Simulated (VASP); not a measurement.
Method: PBEsol GGA, VASP's PBE PAW potentials (set 64) (plane waves; VASP).

The input files of a VASP run:

INCAR:
```
SYSTEM = Zr
PREC = Accurate; ENCUT = 500; LREAL = .FALSE.
LASPH = .TRUE.
EDIFF = 1E-6; NELM = 100; ALGO = Normal
LMAXMIX = 4
ISMEAR = 1; SIGMA = 0.1
GGA = PS
IBRION = 2; NSW = 40; ISIF = 3
EDIFFG = -0.02; PSTRESS = 200
LWAVE = .FALSE.; LCHARG = .FALSE.
```

KPOINTS:
```
Automatic
0
G
14 14 7
0 0 0
```

File POSCAR:
```
Zr
1.0
  1.5396592161  -2.6667679225   0.0000000000
  1.5396592161   2.6667679225   0.0000000000
  0.0000000000   0.0000000000   5.0099896402
Zr
2
Cartesian
  1.5396592161   0.8889244187   1.2524974100
  1.5396592161  -0.8889244187   3.7574922301
```

POTCAR, in this order: Zr_sv (PBE.64 set). Program: vasp_std.

Output of the run:

**OUTCAR**
```
 ion  position               nearest neighbor table
   1  0.333  0.667  0.250-   2 3.07   2 3.07   2 3.07   2 3.07   2 3.07   2 3.07
   2  0.667  0.333  0.750-   1 3.07   1 3.07   1 3.07   1 3.07   1 3.07   1 3.07
  LATTYP: Found a hexagonal cell.
 ALAT       =     3.0793183749
 C/A-ratio  =     1.6269800749
 Subroutine PRICEL returns:
 Original cell was already a primitive cell.
 Subroutine GETGRP returns: Found 24 space group operations
The static configuration has the point symmetry D_3d.
 The point group associated with its full space group is D_6h.
The dynamic configuration has the point symmetry D_3d.
 Subroutine INISYM returns: Found 24 space group operations
 Subroutine IBZKPT returns following result:
 Found     96 irreducible k-points:

 Following reciprocal coordinates:
            Coordinates               Weight
  0.000000  0.000000  0.000000      1.000000
  0.071429  0.000000  0.000000      6.000000
  0.142857  0.000000  0.000000      6.000000
  0.214286  0.000000  0.000000      6.000000
  0.285714  0.000000  0.000000      6.000000
  0.357143  0.000000  0.000000      6.000000
  0.428571  0.000000  0.000000      6.000000
...
```

OSZICAR:
```
       N       E                     dE             d eps       ncg     rms          rms(c)
DAV:   1     0.215516105123E+03    0.21552E+03   -0.13536E+04  3072   0.147E+03
DAV:   2    -0.443571106102E+01   -0.21995E+03   -0.21785E+03  3888   0.415E+02
DAV:   3    -0.184638412003E+02   -0.14028E+02   -0.13941E+02  5744   0.786E+01
DAV:   4    -0.186998380340E+02   -0.23600E+00   -0.23596E+00  3432   0.114E+01
DAV:   5    -0.187051600116E+02   -0.53220E-02   -0.53218E-02  4728   0.120E+00    0.190E+01
DAV:   6    -0.181466773000E+02    0.55848E+00   -0.85208E-01  3264   0.844E+00    0.807E+00
DAV:   7    -0.180432273434E+02    0.10345E+00   -0.61601E-01  4552   0.618E+00    0.116E+00
DAV:   8    -0.180491428199E+02   -0.59155E-02   -0.43698E-02  3960   0.192E+00    0.256E-01
DAV:   9    -0.180492664476E+02   -0.12363E-03   -0.11641E-03  3896   0.364E-01    0.381E-02
DAV:  10    -0.180492311852E+02    0.35262E-04   -0.32486E-05  4400   0.509E-02    0.227E-02
DAV:  11    -0.180492331465E+02   -0.19613E-05   -0.97047E-06  3440   0.415E-02    0.497E-03
DAV:  12    -0.180492328243E+02    0.32223E-06   -0.27922E-07  2304   0.503E-03
   1 F= -.12913575E+02 E0= -.12913868E+02  d E =-.129136E+02
       N       E                     dE             d eps       ncg     rms          rms(c)
DAV:   1    -0.247068299929E+02   -0.66576E+01   -0.25117E+02  3608   0.166E+02    0.392E+01
DAV:   2    -0.177431501571E+02    0.69637E+01   -0.16685E+01  3192   0.407E+01    0.875E+00
DAV:   3    -0.165954932846E+02    0.11477E+01   -0.72570E+00  4544   0.212E+01    0.691E+00
DAV:   4    -0.168135915216E+02   -0.21810E+00   -0.65227E-01  4120   0.371E+00    0.269E+00
DAV:   5    -0.169531452691E+02   -0.13955E+00   -0.59543E-01  4544   0.442E+00    0.815E-01
DAV:   6    -0.169499609087E+02    0.31844E-02   -0.19184E-02  4456   0.113E+00    0.289E-01
DAV:   7    -0.169504621511E+02   -0.50124E-03   -0.16816E-03  3976   0.422E-01    0.344E-02
DAV:   8    -0.169504403709E+02    0.21780E-04   -0.43348E-05  3880   0.628E-02    0.129E-02
DAV:   9    -0.169504639796E+02   -0.23609E-04   -0.32053E-05  4832   0.385E-02    0.156E-03
DAV:  10    -0.169504640783E+02   -0.98640E-07   -0.45338E-07  1976   0.608E-03
   2 F= -.12714411E+02 E0= -.12714279E+02  d E =0.199164E+00
       N       E                     dE             d eps       ncg     rms          rms(c)
DAV:   1    -0.203701073881E+02   -0.34196E+01   -0.97309E+01  3392   0.109E+02    0.184E+01
DAV:   2    -0.183715231708E+02    0.19986E+01   -0.10487E+01  3896   0.302E+01    0.735E+00
DAV:   3    -0.176392054109E+02    0.73232E+00   -0.40463E+00  4552   0.161E+01    0.346E+00
DAV:   4    -0.177257499494E+02   -0.86545E-01   -0.32993E-01  3760   0.348E+00    0.150E+00
DAV:   5    -0.178009014425E+02   -0.75151E-01   -0.16937E-01  4920   0.251E+00    0.763E-01
DAV:   6    -0.178051143583E+02   -0.42129E-02   -0.85629E-03  3648   0.782E-01    0.104E-01
DAV:   7    -0.178054523490E+02   -0.33799E-03   -0.65190E-04  4456   0.158E-01    0.724E-02
DAV:   8    -0.178055479683E+02   -0.95619E-04   -0.11256E-04  4272   0.952E-02    0.103E-02
DAV:   9    -0.178055489086E+02   -0.94037E-06   -0.42782E-06  3096   0.164E-02
   3 F= -.13005390E+02 E0= -.13005557E+02  d E =-.918146E-01
       N       E                     dE             d eps       ncg     rms          rms(c)
DAV:   1    -0.177950580516E+02    0.10490E-01   -0.39358E-02  3640   0.214E+00    0.407E-01
DAV:   2    -0.177940806213E+02    0.97743E-03   -0.35365E-03  3656   0.577E-01    0.122E-01
DAV:   3    -0.177938431583E+02    0.23746E-03   -0.13125E-03  4568   0.287E-01    0.723E-02
DAV:   4    -0.177938826732E+02   -0.39515E-04   -0.12249E-04  3728   0.534E-02    0.298E-02
DAV:   5    -0.177939148906E+02   -0.32217E-04   -0.90609E-05  4640   0.567E-02    0.125E-02
DAV:   6    -0.177939160969E+02   -0.12062E-05   -0.34482E-06  2608   0.161E-02    0.329E-03
DAV:   7    -0.177939164627E+02   -0.36577E-06   -0.24218E-07  1744   0.635E-03
   4 F= -.13005522E+02 E0= -.13005681E+02  d E =-.919467E-01
       N       E                     dE             d eps       ncg     rms          rms(c)
DAV:   1    -0.177874872673E+02    0.64288E-02   -0.13134E-02  3608   0.124E+00    0.235E-01
DAV:   2    -0.177871617185E+02    0.32555E-03   -0.11733E-03  3672   0.334E-01    0.703E-02
DAV:   3    -0.177870819034E+02    0.79815E-04   -0.43655E-04  4552   0.166E-01    0.418E-02
DAV:   4    -0.177870961209E+02   -0.14217E-04   -0.41330E-05  3704   0.310E-02    0.173E-02
DAV:   5    -0.177871083680E+02   -0.12247E-04   -0.30577E-05  4624   0.332E-02    0.733E-03
DAV:   6    -0.177871090070E+02   -0.63902E-06   -0.11050E-06  2112   0.946E-03
   5 F= -.13005495E+02 E0= -.13005650E+02  d E =-.919198E-01
       N       E                     dE             d eps       ncg     rms          rms(c)
DAV:   1    -0.177905278306E+02   -0.34195E-02   -0.31685E-01  3096   0.534E+00    0.407E-01
DAV:   2    -0.177865928175E+02    0.39350E-02   -0.96007E-03  3648   0.801E-01    0.187E-01
DAV:   3    -0.177854698984E+02    0.11229E-02   -0.41957E-03  4040   0.487E-01    0.353E-02
DAV:   4    -0.177854800184E+02   -0.10120E-04   -0.65000E-05  3752   0.786E-02    0.166E-02
DAV:   5    -0.177854824060E+02   -0.23876E-05   -0.53125E-06  3488   0.198E-02    0.383E-03
DAV:   6    -0.177854825025E+02   -0.96525E-07   -0.16761E-07  1880   0.462E-03
   6 F= -.13006491E+02 E0= -.13006533E+02  d E =-.995932E-03
       N       E                     dE             d eps       ncg     rms          rms(c)
DAV:   1    -0.177875642407E+02   -0.20818E-02   -0.26669E-01  3096   0.490E+00    0.375E-01
DAV:   2    -0.177842136436E+02    0.33506E-02   -0.81102E-03  3568   0.735E-01    0.172E-01
DAV:   3    -0.177832574053E+02    0.95624E-03   -0.36079E-03  4048   0.450E-01    0.327E-02
DAV:   4    -0.177832660772E+02   -0.86719E-05   -0.55907E-05  3776   0.725E-02    0.155E-02
DAV:   5    -0.177832682018E+02   -0.21246E-05   -0.45097E-06  3368   0.181E-02    0.348E-03
DAV:   6    -0.177832682984E+02   -0.96577E-07   -0.15207E-07  1832   0.442E-03
   7 F= -.13006801E+02 E0= -.13006779E+02  d E =-.130647E-02
       N       E                     dE             d eps       ncg     rms          rms(c)
DAV:   1    -0.178011499689E+02   -0.17882E-01   -0.71669E-02  3592   0.289E+00    0.547E-01
DAV:   2    -0.177994140250E+02    0.17359E-02   -0.64593E-03  3648   0.781E-01    0.165E-01
DAV:   3    -0.177989892583E+02    0.42477E-03   -0.23844E-03  4560   0.387E-01    0.970E-02
DAV:   4    -0.177990490200E+02   -0.59762E-04   -0.22409E-04  3728   0.722E-02    0.402E-02
DAV:   5    -0.177990915882E+02   -0.42568E-04   -0.16532E-04  4616   0.767E-02    0.173E-02
DAV:   6    -0.177990907496E+02    0.83861E-06   -0.64515E-06  2912   0.219E-02
   8 F= -.13006742E+02 E0= -.13006731E+02  d E =0.593170E-04
       N       E                     dE             d eps       ncg     rms          rms(c)
DAV:   1    -0.177898508426E+02    0.92407E-02   -0.29474E-02  3608   0.186E+00    0.354E-01
DAV:   2    -0.177891158879E+02    0.73495E-03   -0.26388E-03  3632   0.499E-01    0.106E-01
DAV:   3    -0.177889348424E+02    0.18105E-03   -0.98053E-04  4552   0.248E-01    0.626E-02
DAV:   4    -0.177889645551E+02   -0.29713E-04   -0.91634E-05  3736   0.461E-02    0.256E-02
DAV:   5    -0.177889888556E+02   -0.24301E-04   -0.67763E-05  4624   0.490E-02    0.109E-02
DAV:   6    -0.177889898708E+02   -0.10151E-05   -0.25429E-06  2408   0.139E-02    0.288E-03
DAV:   7    -0.177889901850E+02   -0.31421E-06   -0.19026E-07  1576   0.564E-03
   9 F= -.13006827E+02 E0= -.13006809E+02  d E =-.259861E-04
```

### OUTCAR
```
------------------------ aborting loop because EDIFF is reached ----------------------------------------
  FORCE on cell =-STRESS in cart. coord.  units (eV):
  Direction    XX          YY          ZZ          XY          YZ          ZX
  --------------------------------------------------------------------------------------
  Total        4.7803443      4.7803440      4.7854549      0.0000000      0.0000000      0.0000000
  in kB      199.9239508    199.9239352    200.1376869      0.0000000      0.0000000      0.0000000
  external PRESSURE =      -0.0048090 kB  Pullay stress =     200.0000000 kB
  volume of cell :       38.31
      direct lattice vectors                 reciprocal lattice vectors
     1.497062313 -2.592987887  0.000000000     0.333987434 -0.192827742  0.000000000
     1.497062313  2.592987887 -0.000000000     0.333987434  0.192827742 -0.000000000
     0.000000000  0.000000000  4.934402536     0.000000000  0.000000000  0.202658780
 POSITION                                       TOTAL-FORCE (eV/Angst)
 -----------------------------------------------------------------------------------
      1.49706      0.86433      1.23360        -0.000000     -0.000000     -0.000000
      1.49706     -0.86433      3.70080         0.000000      0.000000      0.000000
 -----------------------------------------------------------------------------------
    total drift:                                0.000000      0.001069     -0.000017
  FREE ENERGIE OF THE ION-ELECTRON SYSTEM (eV)
  ---------------------------------------------------
  free  energy   TOTEN  =       -17.7889901850 eV

  energy  without entropy=      -17.7889349616  energy(sigma->0) =      -17.78897178
  enthalpy is  TOTEN    =       -13.0068274629 eV   P V=        4.7821627221

 reached required accuracy - stopping structural energy minimisation
```
(Selected blocks of OUTCAR.)

File CONTCAR:
```
Zr
   1.00000000000000
     1.4970623130662821   -2.5929878868665392    0.0000000000000000
     1.4970623130662821    2.5929878868665392   -0.0000000000000000
     0.0000000000000000    0.0000000000000000    4.9344025357346695
  Zr
     2
Direct
     0.3333330000000032    0.6666669999999968    0.2500000000000000
     0.6666669999999968    0.3333330000000032    0.7500000000000000
```

Energy and stress use the plane-wave basis of the starting cell.

The compound is Zr in the hcp structure. This run relaxes it under an external pressure of 20 GPa. Symmetry was kept, so distortions that lower it aren't found.
